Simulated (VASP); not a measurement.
# Si (Fmmm) in VASP: relaxation of cell and atoms with PBE

Aim: the relaxation of cell and atoms of Si with PBE.

Program: VASP 6.6.1. These are calculated values, not measurements. Logs are shortened: lines on timing, memory, paths and dates and some standing lists are left out, and cuts for length are marked.

### Step 1. The cell of the first run

Symmetry: Fmmm, No. 69, orthorhombic system. Conventional cell: a = 3.873 Å, b = 5.522 Å, c = 8.764 Å, α = 90.00°, β = 90.00°, γ = 90.00°. Si (site symmetry mm2) has 1 Si at 1.53 Å within 2.0 Å.

### Step 2. Relaxation of cell and atoms, PBE

The input, INCAR:

```
ALGO = Normal
EDIFF = 1E-6
EDIFFG = -0.04
ENCUT = 600
GGA = PE
IBRION = 2
ISIF = 3
ISMEAR = 0
LASPH = True
LCHARG = False
LREAL = False
LWAVE = False
NELM = 60
NSW = 90
PREC = Accurate
SIGMA = 0.1
```

The input, KPOINTS:

```
k-points
0
Gamma
  6 6 6
```

The input, POSCAR:

```
Si
1.0
    0.0000000000      2.7609208653      4.3818016922
    1.9366597999      0.0000000000      4.3818016922
    1.9366597999      2.7609208653      0.0000000000
Si
2
Direct
    0.0871000000      0.0871000000      0.9129000000
    0.9129000000      0.9129000000      0.0871000000
```

Potentials or basis: VASP PAW PBE potentials, release 64 (Si).

Command:

```
$ cat potpaw_PBE.64/Si/POTCAR > POTCAR
$ mpirun -np 1 vasp_std > vasp.out
```

OUTCAR:

```text
EDIFF = 1E-6
   EDIFFG = -0.04
   ENCUT = 600
   GGA = PE
   IBRION = 2
   ISIF = 3
   ISMEAR = 0
   LASPH = True
   LREAL = False
   NELM = 60
   NSW = 90
   PREC = Accurate

 ion  position               nearest neighbor table
   1  0.087  0.087  0.913-   2 1.53
   2  0.913  0.913  0.087-   1 1.53

 -----------------------------------------------------------------------------
|                                                                             |
|           W    W    AA    RRRRR   N    N  II  N    N   GGGG   !!!           |
|           W    W   A  A   R    R  NN   N  II  NN   N  G    G  !!!           |
|           W    W  A    A  R    R  N N  N  II  N N  N  G       !!!           |
|           W WW W  AAAAAA  RRRRR   N  N N  II  N  N N  G  GGG   !            |
|           WW  WW  A    A  R   R   N   NN  II  N   NN  G    G                |
|           W    W  A    A  R    R  N    N  II  N    N   GGGG   !!!           |
|                                                                             |
|     The distance between some ions is very small. Please check the          |
|     nearest-neighbor list in the OUTCAR file.                               |
|     I HOPE YOU KNOW WHAT YOU ARE DOING!                                     |
|                                                                             |
 -----------------------------------------------------------------------------

  LATTYP: Found a face centered orthorhombic cell.
 ALAT       =     3.8733195998
 B/A-ratio  =     1.4256096323
 C/A-ratio  =     2.2625562282

  Lattice vectors:

 A1 = (   0.0000000000,   2.7609208653,   4.3818016922)
 A2 = (   1.9366597999,   0.0000000000,   4.3818016922)
 A3 = (   1.9366597999,   2.7609208653,   0.0000000000)

Analysis of symmetry for initial positions (statically):
=====================================================================
 Subroutine PRICEL returns:
 Original cell was already a primitive cell.

 Routine SETGRP: Setting up the symmetry group for a
 face centered orthorhombic supercell.

 Subroutine GETGRP returns: Found  8 space group operations
 (whereof  8 operations were pure point group operations)
 out of a pool of  8 trial point group operations.

The static configuration has the point symmetry D_2h.

Analysis of symmetry for dynamics (positions and initial velocities):
=====================================================================
 Subroutine PRICEL returns:
 Original cell was already a primitive cell.

 Routine SETGRP: Setting up the symmetry group for a
 face centered orthorhombic supercell.

 Subroutine GETGRP returns: Found  8 space group operations
 (whereof  8 operations were pure point group operations)
 out of a pool of  8 trial point group operations.

The dynamic configuration has the point symmetry D_2h.

 Subroutine INISYM returns: Found  8 space group operations
 (whereof  8 operations are pure point group operations),
 and found     1 'primitive' translations

----------------------------------------------------------------------------------------

                                     Primitive cell

  volume of cell :      46.8587

  direct lattice vectors                    reciprocal lattice vectors
     0.000000000  2.760920865  4.381801692    -0.258176475  0.181098997  0.114108313
     1.936659800  0.000000000  4.381801692     0.258176475 -0.181098997  0.114108313
     1.936659800  2.760920865  0.000000000     0.258176475  0.181098997 -0.114108313

  length of vectors
     5.179080043  4.790703210  3.372437576     0.335369417  0.335369417  0.335369417

  position of ions in fractional coordinates (direct lattice)
     0.087100000  0.087100000  0.912900000
     0.912900000  0.912900000  0.087100000

  ion indices of the primitive-cell ions
   primitive index   ion index
                 1           1
                 2           2

----------------------------------------------------------------------------------------

 KPOINTS: k-points

Automatic generation of k-mesh.
 Grid dimensions read from file:
 generate k-points for:    6    6    6

 Generating k-lattice:

  Cartesian coordinates                     Fractional coordinates (reciprocal lattice)
    -0.043029412  0.030183166  0.019018052     0.166666667  0.000000000  0.000000000
     0.043029412 -0.030183166  0.019018052     0.000000000  0.166666667  0.000000000
     0.043029412  0.030183166 -0.019018052     0.000000000  0.000000000  0.166666667

  Length of vectors
     0.055894903  0.055894903  0.055894903

  Shift w.r.t. Gamma in fractional coordinates (k-lattice)
     0.000000000  0.000000000  0.000000000

 Subroutine IBZKPT returns following result:
 ===========================================

 Found     46 irreducible k-points:

 Following reciprocal coordinates:
            Coordinates               Weight
  0.000000  0.000000  0.000000      1.000000
  0.166667 -0.000000  0.000000      8.000000
  0.333333 -0.000000  0.000000      8.000000
  0.500000 -0.000000  0.000000      4.000000
  0.166667  0.166667  0.000000      2.000000
  0.333333  0.166667  0.000000      8.000000
[... 16 lines left out ...]
 -0.166667  0.166667  0.166667      8.000000
  0.500000  0.333333  0.166667      4.000000
 [... further k-points ...]
   k-points           NKPTS =     46   k-points in BZ     NKDIM =     46   number of bands    NBANDS=      8
   number of dos      NEDOS =    301   number of ions     NIONS =      2
   total plane-waves  NPLWV =  47040
   dimension x,y,z NGX =    42 NGY =   40 NGZ =   28
   dimension x,y,z NGXF=    84 NGYF=   80 NGZF=   56
   ions per type =               2
   NGX,Y,Z   is equivalent  to a cutoff of  13.48, 13.88, 13.80 a.u.
   NGXF,Y,Z  is equivalent  to a cutoff of  26.96, 27.76, 27.61 a.u.
 SYSTEM =  unknown system
   PREC   = accura    normal or accurate (medium, high low for compatibility)
   ISTART =      0    job   : 0-new  1-cont  2-samecut
   ICHARG =      2    charge: 1-file 2-atom 10-const
   ISPIN  =      1    spin polarized calculation?
   LNONCOLLINEAR =      F non collinear calculations
   LSORBIT =      F    spin-orbit coupling
   LASPH  =      T    aspherical Exc in radial PAW
   ENCUT  =  600.0 eV  44.10 Ry    6.64 a.u.  10.34  9.57  6.74*2*pi/ulx,y,z
   NELM   =     60;   NELMIN=  2; NELMDL= -5     # of ELM steps
   EDIFF  = 0.1E-05   stopping-criterion for ELM
   LREAL  =      F    real-space projection
   EDIFFG = -.4E-01   stopping-criterion for IOM
   NSW    =     90    number of steps for IOM
   IBRION =      2    ionic relax: 0-MD 1-quasi-New 2-CG
   NFREE  =      1    steps in history (QN), initial steepest desc. (CG)
   ISIF   =      3    stress and relaxation
   ISYM   =      2    0-nonsym 1-usesym 2-fastsym
   POTIM  = 0.5000    time-step for ionic-motion
   TEBEG  =    0.0;   TEEND  =   0.0 temperature during run
   PSTRESS=    0.0 pullay stress
   NELECT =       8.0000    total number of electrons
   NUPDOWN=      -1.0000    fix difference up-down
   EMIN   =  10.00;   EMAX   =-10.00  energy-range for DOS
   EFERMI =   0.00;   METHOD = LEGACY
   ISMEAR =     0;   SIGMA  =   0.10  broadening in eV -4-tet -1-fermi 0-gaus
   EFERMI_NEDOS =   21; number of points for ismear=-14 and -15
   IALGO  =     38    algorithm
   IMIX   =      4    mixing-type and parameters
     AMIX     =   0.40;   BMIX     =  1.00
     AMIX_MAG =   1.60;   BMIX_MAG =  1.00
  volume/ion in A,a.u.               =      23.43       158.11
  Fermi-wavevector in a.u.,A,eV,Ry     =   0.908186  1.716223 11.222111  0.824802
  Thomas-Fermi vector in A             =   2.032082
   LORBIT       =      0    0 simple, 1 ext, 2 COOP (PROOUT), +10 PAW based schemes
   GGA     = PE    functional components
   LHFCALC =     F    Hartree Fock is set to
   AEXX    =    0.0000 exact exchange contribution
   IVDW    =     0    specifies the selected vdW correction
   LEPSILON=     F    determine dielectric tensor
   LRPA    =     F    only Hartree local field effects (RPA)
 conjugate gradient relaxation of ions
 non-spin polarized calculation
 Gauss-broadening in eV      SIGMA  =   0.10
  energy-cutoff  :      600.00
  volume of cell :       46.86
 maximum number of plane-waves:      1577
 NGX is ok and might be reduce to    42
   NGX = 21   NGY = 19   NGZ = 13

--------------------------------------- Ionic step        1  -------------------------------------------

 number of electron       8.0000000 magnetization

 Free energy of the ion-electron system (eV)
  ---------------------------------------------------
  ext. energy  EPLUGINS =         0.00000000
  ---------------------------------------------------
  free energy    TOTEN  =         0.91380105 eV

  energy without entropy =        0.92477855  energy(sigma->0) =        0.91928980

------------------------ aborting loop because EDIFF is reached ----------------------------------------

  FORCE on cell =-STRESS in cart. coord.  units (eV):
  Direction    XX          YY          ZZ          XY          YZ          ZX
  --------------------------------------------------------------------------------------
  -------------------------------------------------------------------------------------
  Total       -1.1091034     -1.7876471     54.2000841      0.0000000      0.0000000      0.0000000
  in kB      -37.9221214    -61.1226757   1853.1924922      0.0000000      0.0000000      0.0000000
  external PRESSURE =     584.7158984 kB  Pullay stress =       0.0000000 kB
[... 901 lines left out ...]
 k-point    24 :       0.5000    0.3333    0.1667
  band No.  band energies     occupation
      1      -4.7631      2.00000
      2       0.1580      2.00000
      3       5.3008      2.00000
      4       7.9908      0.00000
      5       9.0713      0.00000
      6      10.9434      0.00000
      7      13.0713      0.00000
      8      13.3990      0.00000

 [... further k-points ...]

[... ionic steps 4 to 36 ...]

--------------------------------------- Ionic step       37  -------------------------------------------

 number of electron       8.0000000 magnetization

------------------------ aborting loop because EDIFF is reached ----------------------------------------

  FORCE on cell =-STRESS in cart. coord.  units (eV):
  Direction    XX          YY          ZZ          XY          YZ          ZX
  --------------------------------------------------------------------------------------
  -------------------------------------------------------------------------------------
  Total       -0.0195277      0.1222000     -0.0200530      0.0000000      0.0000000      0.0000000
  in kB       -0.8639130      5.4061722     -0.8871502      0.0000000      0.0000000      0.0000000
  external PRESSURE =       1.2183697 kB  Pullay stress =       0.0000000 kB
[... 57 lines left out ...]
  energy  without entropy=       -9.6646438989  energy(sigma->0) =       -9.66616057

--------------------------------------- Ionic step       39  -------------------------------------------

 number of electron       8.0000000 magnetization

 Free energy of the ion-electron system (eV)
  ---------------------------------------------------
  ext. energy  EPLUGINS =         0.00000000
  ---------------------------------------------------
  free energy    TOTEN  =        -9.66803225 eV

  energy without entropy =       -9.66523629  energy(sigma->0) =       -9.66663427

 E-fermi :   7.4177     XC(G=0): -10.0525

 val. band max:        7.4086302648   @ k =  -0.3333   0.0000   0.1667
 cond. band min:       7.6056683961   @ k =  -0.3333   0.1667   0.1667
 fundamental gap:      0.1970381313
 Fermi energy:         7.4176762523

 k-point     1 :       0.0000    0.0000    0.0000
  band No.  band energies     occupation
      1      -5.7022      2.00000
      2       4.1688      2.00000
      3       5.5951      2.00000
      4       7.3499      1.66200
      5      10.4552      0.00000
      6      11.8470      0.00000
      7      12.1515      0.00000
      8      12.2828      0.00000
[... 282 lines left out ...]
  FREE ENERGIE OF THE ION-ELECTRON SYSTEM (eV)
  ---------------------------------------------------
  free  energy   TOTEN  =        -9.6680322454 eV

  energy  without entropy=       -9.6652362934  energy(sigma->0) =       -9.66663427

 reached required accuracy - stopping structural energy minimisation
```

Wall time 3.4 min (1 thread of Intel Xeon 6975P-C (Granite Rapids), shared host); peak memory 0.2 GiB.

Results:

* Free energy: -9.6680 eV
* Relaxed volume: 18.14 Å³/atom
* Relaxed cell: a = 4.455 Å, b = 4.179 Å, c = 3.182 Å, α = 73.09°, β = 63.82°, γ = 43.09°
* Space group after relaxing (to 0.05 Å): Fmmm (No. 69)
* Energy gained by relaxing: 5290.9 meV/atom
* Ionic steps: 39
* Pressure after relaxing: 0.2 GPa
* Largest force after relaxing: 0.023 eV/Å
* Band gap on the k mesh: zero (band 4 reaches 9.34 eV, above the bottom of band 5 at 5.71 eV)

Forces on the atoms (eV/Å):
```
Si   0.000  0.000  0.023
Si   0.000  0.000 -0.023
```

Stress tensor (GPa, compression positive):
```
0.30 0.00 0.00
0.00 0.31 0.00
0.00 0.00 0.02
```

Step by step:
```tsv
step	energy change (eV)	largest force (eV/Å)	pressure (GPa)	volume (Å³)
1	0.0000	37.3721	58.47	46.86
2	-9.3084	0.7337	-4.17	100.69
3	-9.3600	0.4504	-3.57	99.65
4	-9.3971	0.5042	-3.02	98.67
5	-7.0809	1.0211	19.50	73.71
6	-8.8481	2.7737	9.48	60.53
7	-9.5083	1.3238	1.77	53.75
8	-9.7778	0.9103	-2.39	50.32
9	-9.9242	0.6344	-4.31	48.59
10	-9.9961	0.5004	-5.08	47.73
11	-10.0318	0.4522	-5.48	47.29
12	-10.0496	0.4245	-5.68	47.08
13	-10.0585	0.4095	-5.78	46.97
14	-10.0629	0.4017	-5.83	46.91
15	-10.0651	0.3974	-5.85	46.89
16	-10.0662	0.3953	-5.86	46.87
17	-10.0668	0.3944	-5.87	46.87
18	-10.0670	0.3938	-5.87	46.86
19	-10.0672	0.3936	-5.87	46.86
20	-10.2414	0.8890	-2.82	42.34
21	-10.3440	1.7989	3.96	37.09
22	-10.4183	1.5939	4.79	36.06
23	-10.4822	0.8051	7.80	34.16
24	-10.5365	0.4192	4.66	34.89
25	-10.5708	0.0726	0.87	35.97
26	-10.5721	0.1723	0.14	36.22
27	-10.5721	0.1884	0.01	36.26
28	-10.5731	0.1539	-0.04	36.28
29	-10.5754	0.0591	-0.17	36.34
30	-10.5768	0.1080	-0.42	36.45
31	-10.5776	0.1098	-0.42	36.45
32	-10.5788	0.1154	-0.40	36.43
33	-10.5788	0.1174	-0.40	36.42
34	-10.5796	0.0887	-0.31	36.39
35	-10.5811	0.0008	-0.03	36.27
36	-10.5794	0.1894	0.60	36.04
37	-10.5813	0.0439	0.12	36.22
38	-10.5815	0.0393	0.14	36.23
39	-10.5818	0.0230	0.21	36.27
```

Final structure:
```
Si
1.0
     0.00000    2.50086    3.68738
     1.96676    0.00000    3.68738
     1.96676    2.50086    0.00000
Si
2
Direct
  0.16374 0.16374 0.83626
  0.83626 0.83626 0.16374
```

Levels at points of the mesh, in eV from the Fermi level:
```tsv
k point	band 1	band 2	band 3	band 4	band 5	band 6	band 7	band 8
(0.00, 0.00, 0.00)	-13.12	-3.25	-1.82	-0.07	3.04	4.43	4.73	4.87
(0.50, 0.00, 0.00)	-9.48	-8.44	-4.01	-1.36	1.79	2.50	6.32	7.01
(0.50, 0.50, 0.00)	-11.65	-8.86	-0.94	1.71	3.12	3.66	7.73	7.92
(0.50, 0.00, 0.50)	-8.68	-6.23	-3.47	-1.79	-1.71	0.80	3.25	4.06
(0.00, 0.50, 0.50)	-6.94	-6.07	-4.98	-4.48	-1.49	-1.30	6.14	7.26
```

Caveat: the volume moved by over 15 % at a fixed basis, so the end points are rough.
